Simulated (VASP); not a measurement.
Data:

```xyz
3
Lattice="2.3392 -4.0516 0.0000 2.3392 4.0516 0.0000 0.0000 0.0000 7.6708" Properties=species:S:1:pos:R:3 pbc="T T T"
Pb     0.0000     0.0000     0.0000
I      2.3392     1.3506     1.8597
I      2.3392    -1.3506     5.8111
```

The numbers are results of PBE GGA, VASP's PBE PAW potentials (set 64) (plane waves; VASP 6.6.1), not measurements. Settings: 480 eV cut-off, 6×6×4 Γ-centred mesh, Gaussian smearing of 0.050 eV, potentials Pb_d I, no spin–orbit coupling (which would lower the gap of this heavy-element compound markedly).

Without a dispersion term in the relaxation, distances and binding between the weakly bound layers, chains or molecules are unreliable, and so is what depends on them.

Each relaxation starts from this cell; other phases were not tried.

Problem. The cell is relaxed at 5 GPa. What happens?

Solution. The volume per atom goes from 48.47 to 36.16 Å³ (-25.4 %), and the cell becomes a = 4.3242 Å, b = 4.3242 Å, c = 6.6988 Å, α = 90.00°, β = 90.00°, γ = 120.00°, space group P-3m1. The gap on the mesh goes from 2.42 to 1.92 eV.

Problem. The cell is relaxed at 20 GPa. What happens?

Solution. The volume per atom goes from 48.47 to 27.88 Å³ (-42.5 %), and the cell becomes a = b = 3.794 Å, c = 6.709 Å, α = β = 90.00°, γ = 120.00°, space group P-3m1. The gap on the mesh, 2.42 eV at the start, closes.

Failed runs are left out, and for metals the shear rows, which the mesh's noise covers.

The compound is PbI2 in the 1T layered structure.
